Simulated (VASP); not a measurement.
Level of theory: PBEsol GGA, VASP's PBE PAW potentials (set 64) (plane waves; VASP).

VASP ran on this input.

**INCAR**
```
ALGO=Normal
EDIFF=1E-7
ENCUT=480
GGA=PS
ISIF=2
ISMEAR=1
LASPH=.TRUE.
LCHARG=.FALSE.
LMAXMIX=6
LREAL=.FALSE.
LWAVE=.FALSE.
NELM=100
PREC=Accurate
SIGMA=0.1
SYSTEM=GdS
```

### KPOINTS
```
Automatic mesh
0
Gamma
10 10 10
0 0 0
```

**POSCAR**
```
GdS
1
    0.0000000000     2.7544932184     2.7544932184
    2.7544932184     0.0000000000     2.7544932184
    2.7544932184     2.7544932184     0.0000000000
Gd S
1 1
Direct
  0.0000000000   0.0000000000   0.0000000000
  0.5000000000   0.5000000000   0.5000000000
```

POTCAR, in this order: Gd_3 S (PBE.64 set). Program: vasp_std.

The 4f electrons are frozen in the core of the lanthanide potential, so 4f levels, which can set the real gap, and their magnetism are missing.

Task: Estimate the energy per atom (σ→0), band gap (on the k-mesh).

Result: 
```json
{
  "energy per atom (σ→0)": "-6.845 eV/atom",
  "band gap (on the k-mesh)": "none (metal, semimetal or under 0.01 eV)"
}
```

**OSZICAR**
```
...
DAV:   8    -0.136897027272E+02    0.59136E-02   -0.32601E-02  1181   0.116E+00    0.251E-01
DAV:   9    -0.136897572438E+02   -0.54517E-04   -0.13816E-03  1317   0.328E-01    0.173E-01
DAV:  10    -0.136897603412E+02   -0.30974E-05   -0.24548E-05  1391   0.429E-02    0.758E-02
DAV:  11    -0.136897619747E+02   -0.16336E-05   -0.94226E-06  1378   0.250E-02    0.448E-02
DAV:  12    -0.136897611049E+02    0.86980E-06   -0.12880E-06  1244   0.969E-03    0.136E-02
DAV:  13    -0.136897609126E+02    0.19237E-06   -0.52244E-07  1332   0.577E-03    0.136E-03
DAV:  14    -0.136897609290E+02   -0.16444E-07   -0.22949E-08   739   0.129E-03
   1 F= -.13689761E+02 E0= -.13689548E+02  d E =-.638972E-03
```

The structure comes from a computed database's GdS entry (Fm-3m); how it stands against other phases isn't given here. It was relaxed first. The electron count is odd and the run is not spin-polarised, which forces a metal.
